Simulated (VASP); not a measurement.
# LiLaO2 (P4/mmm) in VASP: single point with r2SCAN

Aim: the single point of LiLaO2 with r2SCAN.

Everything below comes from runs of VASP 6.6.1. Logs are shortened: lines on timing, memory, paths and dates and some standing lists are left out, and cuts for length are marked.

### Step 1. The cell of the first run

The structure is tetragonal, space group P4/mmm (No. 123). The conventional cell has a = 3.557 Å, b = 3.557 Å, c = 4.592 Å, α = 90.00°, β = 90.00°, γ = 90.00°. Within 3.0 Å of Li (site symmetry 4/mmm) lie 6 O at 2.30 to 2.52 Å. O (site symmetry 4/mmm) has 2 Li at 2.30 Å and 4 La at 2.52 Å within 3.0 Å. Within 3.0 Å of O (site symmetry 4/mmm) lie 2 La at 2.30 Å and 4 Li at 2.52 Å. Within 3.0 Å of La (site symmetry 4/mmm) lie 6 O at 2.30 to 2.52 Å.

### Step 2. Single point, r2SCAN

POSCAR reads:

```
LiLaO2
1.0
    3.5572751326      0.0000000000      0.0000000000
    0.0000000000      3.5572751326      0.0000000000
    0.0000000000      0.0000000000      4.5924944311
Li O La
1 2 1
Direct
    0.0000000000      0.0000000000      0.0000000000
    0.0000000000      0.0000000000      0.5000000000
    0.5000000000      0.5000000000      0.0000000000
    0.5000000000      0.5000000000      0.5000000000
```

INCAR.step1 reads:

```
PREC = Accurate ; ENCUT = 520
ISMEAR = 0 ; SIGMA = 0.01
LREAL = F ; LASPH = T
NELM = 80 ; NBANDS = 21
GGA = PE ; ALGO = Normal
EDIFF = 1E-4 ; LWAVE = T
LCHARG = F
```

INCAR.step2 reads:

```
PREC = Accurate ; ENCUT = 520
EDIFF = 1E-7 ; ISMEAR = 0
SIGMA = 0.01 ; LREAL = F
LASPH = T ; NELM = 80
ALGO = Normal ; ISIF = 2
LWAVE = F ; LCHARG = F
METAGGA = R2SCAN ; LMIXTAU = T
NBANDS = 21 ; ISTART = 1
```

KPOINTS reads:

```
regular mesh
0
Gamma
  6 6 4
```

Potentials or basis: VASP PAW PBE potentials, release 64 (Li_sv, O, La).

On the command line:

```bash
> cat potpaw_PBE.64/Li_sv/POTCAR potpaw_PBE.64/O/POTCAR potpaw_PBE.64/La/POTCAR > POTCAR
> cp INCAR.step1 INCAR
> mpirun -np 1 vasp_std > vasp.out
> cp INCAR.step2 INCAR
> mpirun -np 1 vasp_std > vasp.out
```

OUTCAR:

```text
PREC = Accurate
   ENCUT = 520
   EDIFF = 1E-7
   ISMEAR = 0
   LREAL = F
   LASPH = T
   NELM = 80
   ISIF = 2
   METAGGA = R2SCAN
   ISTART = 1

 ion  position               nearest neighbor table
   1  0.000  0.000  0.000-
   2  0.000  0.000  0.500-   4 2.52   4 2.52   4 2.52   4 2.52
   3  0.500  0.500  0.000-   4 2.30   4 2.30
   4  0.500  0.500  0.500-   3 2.30   3 2.30   2 2.52   2 2.52   2 2.52   2 2.52

  LATTYP: Found a simple tetragonal cell.
 ALAT       =     3.5572751326
 C/A-ratio  =     1.2910146840

  Lattice vectors:

 A1 = (   3.5572751326,   0.0000000000,   0.0000000000)
 A2 = (   0.0000000000,   3.5572751326,   0.0000000000)
 A3 = (   0.0000000000,   0.0000000000,   4.5924944311)

Analysis of symmetry for initial positions (statically):
=====================================================================
 Subroutine PRICEL returns:
 Original cell was already a primitive cell.

 Routine SETGRP: Setting up the symmetry group for a
 simple tetragonal supercell.

 Subroutine GETGRP returns: Found 16 space group operations
 (whereof 16 operations were pure point group operations)
 out of a pool of 16 trial point group operations.

The static configuration has the point symmetry D_4h.

Analysis of symmetry for dynamics (positions and initial velocities):
=====================================================================
 Subroutine PRICEL returns:
 Original cell was already a primitive cell.

 Routine SETGRP: Setting up the symmetry group for a
 simple tetragonal supercell.

 Subroutine GETGRP returns: Found 16 space group operations
 (whereof 16 operations were pure point group operations)
 out of a pool of 16 trial point group operations.

The dynamic configuration has the point symmetry D_4h.

 Subroutine INISYM returns: Found 16 space group operations
 (whereof 16 operations are pure point group operations),
 and found     1 'primitive' translations

----------------------------------------------------------------------------------------

                                     Primitive cell

  volume of cell :      58.1144

  direct lattice vectors                    reciprocal lattice vectors
     3.557275133  0.000000000  0.000000000     0.281114045  0.000000000  0.000000000
     0.000000000  3.557275133  0.000000000     0.000000000  0.281114045  0.000000000
     0.000000000  0.000000000  4.592494431     0.000000000  0.000000000  0.217746590

  length of vectors
     3.557275133  3.557275133  4.592494431     0.281114045  0.281114045  0.217746590

[... 86 lines left out ...]
   EDIFFG = 0.1E-05   stopping-criterion for IOM
   NSW    =      0    number of steps for IOM
   IBRION =     -1    ionic relax: 0-MD 1-quasi-New 2-CG
   NFREE  =      0    steps in history (QN), initial steepest desc. (CG)
   ISIF   =      2    stress and relaxation
   ISYM   =      2    0-nonsym 1-usesym 2-fastsym
   POTIM  = 0.5000    time-step for ionic-motion
   TEBEG  =    0.0;   TEEND  =   0.0 temperature during run
   PSTRESS=    0.0 pullay stress
   NELECT =      26.0000    total number of electrons
   NUPDOWN=      -1.0000    fix difference up-down
   EMIN   =  10.00;   EMAX   =-10.00  energy-range for DOS
   EFERMI =   0.00;   METHOD = LEGACY
   ISMEAR =     0;   SIGMA  =   0.01  broadening in eV -4-tet -1-fermi 0-gaus
   EFERMI_NEDOS =   21; number of points for ismear=-14 and -15
   IALGO  =     38    algorithm
   IMIX   =      4    mixing-type and parameters
     AMIX     =   0.40;   BMIX     =  1.00
     AMIX_MAG =   1.60;   BMIX_MAG =  1.00
  volume/ion in A,a.u.               =      14.53        98.04
  Fermi-wavevector in a.u.,A,eV,Ry     =   1.252097  2.366121 21.330503  1.567748
  Thomas-Fermi vector in A             =   2.386014
   LORBIT       =      0    0 simple, 1 ext, 2 COOP (PROOUT), +10 PAW based schemes
   METAGGA = R2SCAN    functional components
   LHFCALC =     F    Hartree Fock is set to
   AEXX    =    0.0000 exact exchange contribution
   IVDW    =     0    specifies the selected vdW correction
   LEPSILON=     F    determine dielectric tensor
   LRPA    =     F    only Hartree local field effects (RPA)
 non-spin polarized calculation
 Gauss-broadening in eV      SIGMA  =   0.01
  energy-cutoff  :      520.00
  volume of cell :       58.11
 maximum number of plane-waves:      1593
 NGX is ok and might be reduce to    28
   NGX = 13   NGY = 13   NGZ = 17

 number of electron      26.0000019 magnetization

 Free energy of the ion-electron system (eV)
  ---------------------------------------------------
  ext. energy  EPLUGINS =         0.00000000
  ---------------------------------------------------
  free energy    TOTEN  =       -55.65259814 eV

  energy without entropy =      -55.65259814  energy(sigma->0) =      -55.65259814

 E-fermi :   4.8874     XC(G=0): -10.4327

 val. band max:        4.8140737367   @ k =   0.5000   0.5000   0.0000
 cond. band min:       6.5927747999   @ k =   0.0000   0.0000   0.0000
 fundamental gap:      1.7787010633
 Fermi energy:         4.8873787997

 k-point     1 :       0.0000    0.0000    0.0000
  band No.  band energies     occupation
      1     -41.6001      2.00000
      2     -26.6591      2.00000
      3     -12.8307      2.00000
      4     -12.1970      2.00000
      5     -10.2983      2.00000
      6      -9.6187      2.00000
[... 565 lines left out ...]
     20      10.4522      0.00000
     21      10.8956      0.00000

 [... further k-points ...]

------------------------ aborting loop because EDIFF is reached ----------------------------------------

  FORCE on cell =-STRESS in cart. coord.  units (eV):
  Direction    XX          YY          ZZ          XY          YZ          ZX
  --------------------------------------------------------------------------------------
  -------------------------------------------------------------------------------------
  Total       -0.1953397     -0.1953397     -0.3080708      0.0000000      0.0000000      0.0000000
  in kB       -5.3853950     -5.3853950     -8.4933215      0.0000000      0.0000000      0.0000000
  external PRESSURE =      -6.4213705 kB  Pullay stress =       0.0000000 kB

 VOLUME and BASIS-vectors are now :
 -----------------------------------------------------------------------------
  energy-cutoff  :      520.00
  volume of cell :       58.11
      direct lattice vectors                 reciprocal lattice vectors
     3.557275133  0.000000000  0.000000000     0.281114045  0.000000000  0.000000000
     0.000000000  3.557275133  0.000000000     0.000000000  0.281114045  0.000000000
     0.000000000  0.000000000  4.592494431     0.000000000  0.000000000  0.217746590

 POSITION                                       TOTAL-FORCE (eV/Angst)
 -----------------------------------------------------------------------------------
      0.00000      0.00000      0.00000         0.000000      0.000000      0.000000
      0.00000      0.00000      2.29625         0.000000      0.000000      0.000000
      1.77864      1.77864      0.00000         0.000000      0.000000      0.000000
      1.77864      1.77864      2.29625         0.000000      0.000000      0.000000
 -----------------------------------------------------------------------------------
    total drift:                                0.000000      0.000000      0.000000

  FREE ENERGIE OF THE ION-ELECTRON SYSTEM (eV)
  ---------------------------------------------------
  free  energy   TOTEN  =       -55.6525981414 eV

  energy  without entropy=      -55.6525981414  energy(sigma->0) =      -55.65259814
```

OUTCAR.step1:

```text
PREC = Accurate
   ENCUT = 520
   ISMEAR = 0
   LREAL = F
[... 806 lines left out ...]
      0.00000      0.00000      0.00000         0.000000      0.000000      0.000000
      0.00000      0.00000      2.29625         0.000000      0.000000      0.000000
      1.77864      1.77864      0.00000         0.000000      0.000000      0.000000
      1.77864      1.77864      2.29625         0.000000      0.000000      0.000000
 -----------------------------------------------------------------------------------
    total drift:                                0.000000      0.000000      0.000000

  FREE ENERGIE OF THE ION-ELECTRON SYSTEM (eV)
  ---------------------------------------------------
  free  energy   TOTEN  =       -27.4152213448 eV

  energy  without entropy=      -27.4152213448  energy(sigma->0) =      -27.41522134
```

Run time: 6.3 min. Hardware: 1 thread of Intel Xeon 6975P-C, shared host; peak memory 0.21 GiB.

What came out:

```yaml
Free_energy: -55.6526 eV
Band_gap_on_the_k_mesh: 1.78 eV, indirect (least direct gap 1.86 eV)
```

Caveat: the cutoff is under 1.25 times the usual one of these potentials, so pressure, stress and relaxed cells hold a basis-set (Pulay) error; the PAW data sets were made with another functional, which shifts forces and pressure a little; spin-orbit coupling is left out, which moves the levels of the heavy elements. A k mesh can miss the band edges.
